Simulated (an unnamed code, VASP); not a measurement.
## SnSe in two plane-wave programs

Aim: how closely do two programs agree when they are given the same cell, functional and k mesh? The cell is generated by rule, not measured, and may not be a known phase. The cell is taken from a series of runs on this material, whose earlier steps may have relaxed or scaled it; both programs get it as it stands.

Calculated with the unnamed code; plane waves, with VASP 6.6.1 beside it; zone-centre phonons at PBEsol.

The structure was built from a prototype and need not be the compound's stable phase.

## (1) The structure

The structure is hexagonal, space group P-6m2 (No. 187). Conventional cell: a = 3.935 Å, b = 3.935 Å, c = 3.887 Å, α = 90.00°, β = 90.00°, γ = 120.00°. Sn has 6 Se at 2.99 Å nearest. Nearest to Se lie 6 Sn at 2.99 Å. Farther neighbours and most contacts between anions are not listed. That group holds within 0.01 Å; judged at 0.001 Å it is Amm2 (No. 38).

Coordinates:

```xyz
2
Lattice="3.8871 0.0000 0.0000 0.0000 1.9671 3.4090 0.0000 -1.9671 3.4090" Properties=species:S:1:pos:R:3 pbc="T T T"
Sn    1.9435    0.0000    6.5340
Se    0.0000    0.0000    1.9885
```

## (2) VASP: zone-centre phonons, PBEsol

Second derivatives magnify differences that forces hide, and they need a tight electronic threshold.

Lines of VASP's logs that name or quote its potential files are left out.

Input file INCAR:

```
SYSTEM = SnSe
PREC = Accurate
ENCUT = 500
EDIFF = 1E-08
NELM = 120
ISMEAR = 1
SIGMA = 0.15
LREAL = .FALSE.
ALGO = Normal
GGA = PS
NBANDS = 16
LORBIT = 11
LWAVE = .FALSE.
LCHARG = .FALSE.
ISIF = 2
IBRION = 8
LASPH = .TRUE.
GGA_COMPAT = .FALSE.
KPAR = 2
```

Input file POSCAR:

```
SnSe
1.0
    3.8870539289      0.0000000000      0.0000000000
    0.0000000000      1.9671326347      3.4090353021
    0.0000000000     -1.9671326347      3.4090353021
Sn Se
1 1
Direct
    0.5000000000      0.9583413699      0.9583413699
    0.0000000000      0.2916586301      0.2916586301
```

Input file KPOINTS:

```
Automatic mesh
0
Gamma
10 12 12
0 0 0
```

Potentials, in the order of the species: Sn_d and Se (PBE family, release 64).

Run with:

```bash
$ mpirun -np 2 vasp_std
```

Numbers of over 12 decimals in the logs are rounded to 6 here.

The program printed:

```text
[banner, memory and clock lines left out]
running    2 mpi-ranks, on    1 nodes
 distrk:  each k-point on    1 cores,    2 groups
 distr:  one band on    1 cores,    1 groups

 POSCAR found type information on POSCAR SnSe
 POSCAR found :  2 types and       2 ions
|                                                                             |
|               ----> ADVICE to this user running VASP <----                  |
|                                                                             |
|     You enforced a specific xc type in the INCAR file but a different       |
|     [... a line on the potential file left out ...]
|     I HOPE YOU KNOW WHAT YOU ARE DOING!                                     |
|                                                                             |

 LDA part: xc-table for (Slater+PW92), standard interpolation
 POSCAR, INCAR and KPOINTS ok, starting setup
 FFT: planning ... GRIDC
 FFT: planning ... GRID_SOFT
 FFT: planning ... GRID
 WAVECAR not read
 entering main loop
       N       E                     dE             d eps       ncg     rms          rms(c)
DAV:   1     0.129707946090E+03    0.12971E+03   -0.10048E+04  8312   0.156E+03
DAV:   2     0.240501629127E+01   -0.12730E+03   -0.12422E+03  9128   0.367E+02
DAV:   3    -0.867894899172E+01   -0.11084E+02   -0.10971E+02 10136   0.921E+01
DAV:   4    -0.892354043757E+01   -0.24459E+00   -0.24437E+00 10208   0.155E+01
DAV:   5    -0.892992508932E+01   -0.63847E-02   -0.63846E-02 11528   0.248E+00    0.322E+00
DAV:   6    -0.873780961872E+01    0.19212E+00   -0.46597E-01 12608   0.475E+00    0.192E+00
DAV:   7    -0.873145312407E+01    0.63565E-02   -0.59003E-02 10744   0.131E+00    0.914E-01
DAV:   8    -0.873000267240E+01    0.14505E-02   -0.53790E-03 10400   0.643E-01    0.635E-02
DAV:   9    -0.872992984486E+01    0.72828E-04   -0.58562E-04 11680   0.194E-01    0.407E-02
DAV:  10    -0.872994825241E+01   -0.18408E-04   -0.63108E-05  9376   0.509E-02    0.950E-03
DAV:  11    -0.872994902030E+01   -0.76789E-06   -0.49385E-06 12752   0.200E-02    0.190E-03
DAV:  12    -0.872994904714E+01   -0.26842E-07   -0.30187E-07 10568   0.654E-03    0.711E-04
DAV:  13    -0.872994899924E+01    0.47899E-07   -0.19992E-08 10320   0.119E-03    0.338E-04
DAV:  14    -0.872994896940E+01    0.29846E-07   -0.86400E-09  6056   0.141E-03    0.610E-05
DAV:  15    -0.872994897297E+01   -0.35757E-08   -0.97460E-10  5176   0.406E-04
   1 F= -.87299490E+01 E0= -.87302085E+01  d E =0.778687E-03
 Linear response reoptimize wavefunctions to high precision
DAV:   1    -0.872994897525E+01   -0.22792E-08   -0.30103E-10  6464   0.231E-04
DAV:   2    -0.872994897526E+01   -0.50022E-11   -0.86292E-11  5032   0.974E-05
 Linear response DOF=           6
 Linear response progress:
  Degree of freedom:   1/  6
       N       E                     dE             d eps       ncg     rms          rms(c)
RMM:   1    -0.215086466438E+00   -0.21509E+00    0.31591E-01 15360   0.102E+01
RMM:   2    -0.220350033243E+00   -0.52636E-02   -0.11377E-02 22800   0.906E-01    0.695E-02
RMM:   3    -0.220125967211E+00    0.22407E-03   -0.98896E-04 24442   0.242E-01    0.361E-02
RMM:   4    -0.219745160944E+00    0.38081E-03   -0.79194E-05 24426   0.748E-02    0.799E-03
RMM:   5    -0.219726631611E+00    0.18529E-04   -0.70502E-06 25309   0.218E-02    0.405E-03
RMM:   6    -0.219722574739E+00    0.40569E-05   -0.65891E-07 24722   0.679E-03    0.916E-04
RMM:   7    -0.219724748102E+00   -0.21734E-05   -0.95451E-08 25327   0.250E-03    0.538E-04
RMM:   8    -0.219722352548E+00    0.23956E-05   -0.13951E-08 24725   0.985E-04    0.131E-04
RMM:   9    -0.219722438064E+00   -0.85516E-07    0.20235E-08 25986   0.374E-04    0.177E-05
RMM:  10    -0.219722605789E+00   -0.16772E-06   -0.10069E-07 27038   0.149E-04    0.387E-06
RMM:  11    -0.219722572830E+00    0.32959E-07   -0.10171E-07 26125   0.731E-05    0.247E-06
RMM:  12    -0.219722557977E+00    0.14853E-07   -0.28557E-08 27262   0.389E-05    0.111E-06
RMM:  13    -0.219722546982E+00    0.10995E-07   -0.14974E-08 23671   0.244E-05    0.474E-07
RMM:  14    -0.219722538995E+00    0.79875E-08   -0.57519E-09 21255   0.174E-05    0.186E-07
 first order change of Fermi-energy   0.32224E-03
 force on displaced ion       1 direction 1 :   0.841   0.000   0.000
 Linear response progress:
  Degree of freedom:   2/  6
       N       E                     dE             d eps       ncg     rms          rms(c)
RMM:   1    -0.212388027464E+00   -0.21239E+00    0.38435E-01 16973   0.111E+01
RMM:   2    -0.217491328129E+00   -0.51033E-02   -0.11700E-02 25564   0.909E-01    0.489E-02
RMM:   3    -0.217386364945E+00    0.10496E-03   -0.10127E-03 27111   0.245E-01    0.212E-02
RMM:   4    -0.217161298330E+00    0.22507E-03   -0.64983E-05 27644   0.694E-02    0.895E-03
RMM:   5    -0.217120875753E+00    0.40423E-04   -0.62246E-06 27978   0.210E-02    0.453E-03
RMM:   6    -0.217110028667E+00    0.10847E-04   -0.66824E-07 27810   0.696E-03    0.108E-03
RMM:   7    -0.217116674938E+00   -0.66463E-05   -0.83190E-08 29306   0.246E-03    0.351E-04
RMM:   8    -0.217115080243E+00    0.15947E-05   -0.12827E-08 28027   0.865E-04    0.915E-05
RMM:   9    -0.217115244808E+00   -0.16456E-06    0.11019E-08 29369   0.330E-04    0.186E-05
RMM:  10    -0.217115410284E+00   -0.16548E-06    0.15382E-08 30343   0.128E-04    0.118E-05
RMM:  11    -0.217115487081E+00   -0.76797E-07    0.83732E-09 30019   0.587E-05    0.148E-06
RMM:  12    -0.217115481051E+00    0.60295E-08    0.36579E-09 30203   0.304E-05    0.611E-07
 first order change of Fermi-energy   0.62648E-04
 force on displaced ion       1 direction 2 :   0.000  -1.906   0.005
 Linear response progress:
  Degree of freedom:   3/  6
       N       E                     dE             d eps       ncg     rms          rms(c)
RMM:   1    -0.212375916203E+00   -0.21238E+00    0.38459E-01  9857   0.111E+01
RMM:   2    -0.217498944511E+00   -0.51230E-02   -0.11730E-02 14844   0.909E-01    0.490E-02
RMM:   3    -0.217394010569E+00    0.10493E-03   -0.10155E-03 15728   0.245E-01    0.212E-02
RMM:   4    -0.217170402734E+00    0.22361E-03   -0.64779E-05 16076   0.687E-02    0.901E-03
RMM:   5    -0.217128739649E+00    0.41663E-04   -0.61391E-06 16284   0.206E-02    0.450E-03
RMM:   6    -0.217117826716E+00    0.10913E-04   -0.68390E-07 16166   0.677E-03    0.109E-03
RMM:   7    -0.217124605942E+00   -0.67792E-05   -0.61983E-08 17012   0.235E-03    0.351E-04
RMM:   8    -0.217123258814E+00    0.13471E-05    0.26057E-10 16299   0.825E-04    0.894E-05
RMM:   9    -0.217123310162E+00   -0.51347E-07    0.15760E-08 16976   0.328E-04    0.175E-05
RMM:  10    -0.217123455372E+00   -0.14521E-06    0.29103E-08 17547   0.128E-04    0.876E-06
RMM:  11    -0.217123520407E+00   -0.65035E-07    0.17842E-08 17566   0.614E-05    0.174E-06
RMM:  12    -0.217123532045E+00   -0.11638E-07    0.80087E-09 17524   0.315E-05    0.694E-07
RMM:  13    -0.217123528235E+00    0.38098E-08    0.48609E-09 14569   0.193E-05    0.223E-07
 first order change of Fermi-energy  -0.22527E-02
 force on displaced ion       1 direction 3 :   0.000   0.000  -1.919
 Linear response progress:
  Degree of freedom:   4/  6
       N       E                     dE             d eps       ncg     rms          rms(c)
RMM:   1    -0.846478795133E-01   -0.84648E-01    0.94017E-02 26792   0.128E+00
RMM:   2    -0.842186423328E-01    0.42924E-03   -0.21563E-03 21644   0.268E-01    0.787E-02
RMM:   3    -0.845016285567E-01   -0.28299E-03   -0.19878E-04 24470   0.791E-02    0.406E-02
RMM:   4    -0.848628507075E-01   -0.36122E-03   -0.38634E-05 24104   0.381E-02    0.811E-03
RMM:   5    -0.849039624552E-01   -0.41112E-04   -0.27393E-06 24805   0.114E-02    0.457E-03
RMM:   6    -0.848871500831E-01    0.16812E-04   -0.33292E-07 24376   0.293E-03    0.204E-03
RMM:   7    -0.848847133102E-01    0.24368E-05   -0.24717E-08 24682   0.101E-03    0.398E-04
RMM:   8    -0.848837535152E-01    0.95980E-06    0.57836E-09 25447   0.280E-04    0.114E-04
RMM:   9    -0.848834836821E-01    0.26983E-06    0.11170E-07 25497   0.855E-05    0.867E-06
RMM:  10    -0.848834423929E-01    0.41289E-07    0.21671E-07 26894   0.263E-05    0.305E-06
RMM:  11    -0.848834340851E-01    0.83078E-08   -0.18659E-08 24367   0.109E-05    0.599E-07
 first order change of Fermi-energy  -0.54979E-04
 force on displaced ion       2 direction 1 :   0.831   0.000   0.000
 Linear response progress:
  Degree of freedom:   5/  6
       N       E                     dE             d eps       ncg     rms          rms(c)
RMM:   1    -0.814550554912E-01   -0.81455E-01    0.81973E-02 29838   0.128E+00
RMM:   2    -0.811416476119E-01    0.31341E-03   -0.18845E-03 24435   0.257E-01    0.612E-02
RMM:   3    -0.813251445911E-01   -0.18350E-03   -0.30489E-04 27532   0.903E-02    0.278E-02
RMM:   4    -0.815323868467E-01   -0.20724E-03   -0.33844E-05 27155   0.381E-02    0.626E-03
RMM:   5    -0.815670547343E-01   -0.34668E-04   -0.14112E-06 27442   0.884E-03    0.326E-03
RMM:   6    -0.815618370902E-01    0.52176E-05   -0.25144E-07 27793   0.270E-03    0.948E-04
RMM:   7    -0.815610422072E-01    0.79488E-06   -0.30794E-08 27758   0.815E-04    0.245E-04
RMM:   8    -0.815608875465E-01    0.15466E-06    0.93392E-09 28235   0.259E-04    0.452E-05
RMM:   9    -0.815607246164E-01    0.16293E-06    0.10838E-07 29455   0.696E-05    0.737E-06
RMM:  10    -0.815606607880E-01    0.63828E-07    0.75074E-08 29100   0.231E-05    0.144E-06
RMM:  11    -0.815606631811E-01   -0.23931E-08   -0.14767E-08 27470   0.109E-05    0.104E-06
 first order change of Fermi-energy   0.15477E-03
 force on displaced ion       2 direction 2 :   0.000  -1.902   0.002
 Linear response progress:
  Degree of freedom:   6/  6
       N       E                     dE             d eps       ncg     rms          rms(c)
RMM:   1    -0.814868648783E-01   -0.81487E-01    0.81753E-02 17320   0.128E+00
RMM:   2    -0.811507096031E-01    0.33616E-03   -0.19142E-03 14322   0.257E-01    0.614E-02
RMM:   3    -0.813338604787E-01   -0.18315E-03   -0.30790E-04 15989   0.910E-02    0.278E-02
RMM:   4    -0.815410248567E-01   -0.20716E-03   -0.35218E-05 15813   0.386E-02    0.629E-03
RMM:   5    -0.815760088684E-01   -0.34984E-04   -0.10230E-06 15938   0.881E-03    0.329E-03
RMM:   6    -0.815706741044E-01    0.53348E-05   -0.21112E-07 16160   0.274E-03    0.950E-04
RMM:   7    -0.815699464273E-01    0.72768E-06   -0.14329E-08 16152   0.820E-04    0.254E-04
RMM:   8    -0.815697369893E-01    0.20944E-06    0.89289E-09 16378   0.259E-04    0.440E-05
RMM:   9    -0.815695918802E-01    0.14511E-06    0.96237E-08 17220   0.699E-05    0.824E-06
RMM:  10    -0.815695134043E-01    0.78476E-07    0.84574E-08 16794   0.229E-05    0.142E-06
RMM:  11    -0.815695193330E-01   -0.59287E-08   -0.18959E-08 15998   0.105E-05    0.963E-07
 first order change of Fermi-energy   0.31262E-02
 force on displaced ion       2 direction 3 :   0.000   0.000  -1.903
 Linear response finished
```

Parts of OUTCAR (step 2):

```text
ion  position               nearest neighbor table
   1  0.500  0.958  0.958-   2 2.99   2 2.99   2 2.99   2 2.99   2 2.99   2 2.99
   2  0.000  0.292  0.292-   1 2.99   1 2.99   1 2.99   1 2.99   1 2.99   1 2.99

  LATTYP: Found a base centered orthorhombic cell.
 ALAT       =     3.9342652694
 B/A-ratio  =     1.7329971767
 C/A-ratio  =     0.9879999600

 Subroutine GETGRP returns: Found  4 space group operations
 (whereof  4 operations were pure point group operations)

The static configuration has the point symmetry C_2v.

 Found    258 irreducible k-points:

   k-points           NKPTS =    258   k-points in BZ     NKDIM =    258   number of bands    NBANDS=     16

   dimension x,y,z NGX =    28 NGY =   30 NGZ =   30
   dimension x,y,z NGXF=    56 NGYF=   60 NGZF=   60

   ENCUT  =  500.0 eV  36.75 Ry    6.06 a.u.   7.09  7.18  7.18*2*pi/ulx,y,z

   NELECT =      20.0000    total number of electrons

 k-points in reciprocal lattice and weights: Automatic mesh
   0.00000000  0.00000000  0.00000000       0.001
   0.10000000  0.00000000  0.00000000       0.001
   0.20000000  0.00000000  0.00000000       0.001
   0.30000000  0.00000000  0.00000000       0.001
   0.40000000  0.00000000  0.00000000       0.001
   0.50000000  0.00000000  0.00000000       0.001
   0.00000000  0.08333333  0.00000000       0.003
   0.10000000  0.08333333  0.00000000       0.006
   0.20000000  0.08333333  0.00000000       0.006
[...]
0.40000000  0.50000000  0.50000000       0.001
   0.50000000  0.50000000  0.50000000       0.001

 average (electrostatic) potential at core
       1-101.0638       2 -52.3404

  Total        0.0195688      0.0090836      0.0056204      0.0000000      0.0000000      0.0000000
  in kB        0.6013951      0.2791606      0.1727289      0.0000000      0.0000000      0.0000000
  external PRESSURE =       0.3510949 kB  Pullay stress =       0.0000000 kB

  energy-cutoff  :      500.00
  volume of cell :       52.13
      direct lattice vectors                 reciprocal lattice vectors
     3.887053929  0.000000000  0.000000000     0.257264246  0.000000000  0.000000000
     0.000000000  1.967132635  3.409035302     0.000000000  0.254177065  0.146669059
     0.000000000 -1.967132635  3.409035302     0.000000000 -0.254177065  0.146669059

 POSITION                                       TOTAL-FORCE (eV/Angst)
 -----------------------------------------------------------------------------------
      1.94353      0.00000      6.53404         0.000000      0.000000      0.000033
      0.00000      0.00000      1.98855         0.000000      0.000000     -0.000033
 -----------------------------------------------------------------------------------
    total drift:                                0.000000      0.000000     -0.000015

 Eigenvectors and eigenvalues of the dynamical matrix
 ----------------------------------------------------

   1 f  =    3.136950 THz    19.710036 2PiTHz  104.637376 cm-1    12.973375 meV
             X         Y         Z           dx          dy          dz
      1.943527  0.000000  6.534039     0.000000    0.000000   -0.633636
      0.000000  0.000000  1.988549     0.000000    0.000000    0.773631

   2 f  =    3.132209 THz    19.680252 2PiTHz  104.479261 cm-1    12.953772 meV
             X         Y         Z           dx          dy          dz
      1.943527  0.000000  6.534039    -0.000000   -0.632498    0.000000
      0.000000  0.000000  1.988549    -0.000000    0.774562    0.000000

   3 f  =    0.006332 THz     0.039782 2PiTHz    0.211199 cm-1     0.026185 meV
             X         Y         Z           dx          dy          dz
      1.943527  0.000000  6.534039     0.773017   -0.000000    0.000000
      0.000000  0.000000  1.988549     0.634386   -0.000000    0.000000

   4 f/i=    0.001919 THz     0.012055 2PiTHz    0.063999 cm-1     0.007935 meV
             X         Y         Z           dx          dy          dz
      1.943527  0.000000  6.534039     0.000000    0.774562    0.000000
      0.000000  0.000000  1.988549     0.000000    0.632498    0.000000

   5 f/i=    0.006535 THz     0.041059 2PiTHz    0.217973 cm-1     0.027025 meV
             X         Y         Z           dx          dy          dz
      1.943527  0.000000  6.534039     0.000000    0.000000    0.773631
      0.000000  0.000000  1.988549     0.000000    0.000000    0.633636

   6 f/i=    2.074382 THz    13.033728 2PiTHz   69.193942 cm-1     8.578952 meV
             X         Y         Z           dx          dy          dz
      1.943527  0.000000  6.534039    -0.634386   -0.000000    0.000000
      0.000000  0.000000  1.988549     0.773017   -0.000000    0.000000

 ELASTIC MODULI CONTR FROM IONIC RELAXATION (kBar)
 Direction    XX          YY          ZZ          XY          YZ          ZX
 --------------------------------------------------------------------------------
 XX          -0.0010     -0.0574      0.0532      0.0000      0.0000      0.0000
 YY          -0.0574     -3.4094      3.1627      0.0000      0.0000      0.0000
 ZZ           0.0532      3.1627     -2.9339      0.0000      0.0000      0.0000
 XY           0.0000      0.0000      0.0000      0.0000      0.0000      0.0000
 YZ           0.0000      0.0000      0.0000      0.0000     -8.1476      0.0000
 ZX           0.0000      0.0000      0.0000      0.0000      0.0000      0.0000
 --------------------------------------------------------------------------------
```

Energies printed during the response cycles are not total energies of the cell. The PAW data sets were made with PBE, which is usual practice but a small mismatch for other functionals.

(Continued in part 2 of 2.)

[Lines on the potential files, build, host, timing and source positions are cut from VASP's logs without a mark.]

[Logs are printed without paths, hosts, clocks, repeated set-up lines and the standing remarks that a program may print on its own settings, such as how far it seeks lower states.]

[Hosts, paths, dates, database ids (printed as entryN), source tags and the programs' standing remarks are cut or masked in the printed files.]
